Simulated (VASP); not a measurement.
Computed with LDA (Ceperley-Alder, Perdew-Zunger), VASP's LDA PAW potentials (set 64) (plane waves; VASP). Each cell was relaxed at this level.

Q: Which of these has an unstable (imaginary) mode at Γ?
(A) TeWO6, Fm-3m (225)
(B) AgCl, Fm-3m (225)
(C) CeAs, Fm-3m (225)
(D) Cu2Se, Fm-3m (225)

A: A, TeWO6, Fm-3m (225). Its optical Γ-point modes are 101i (×3), 231 (×3), 243 (×3), 346 (×3), 415 (×3), 706 (×2), 769 (×3), 1048 cm⁻¹.
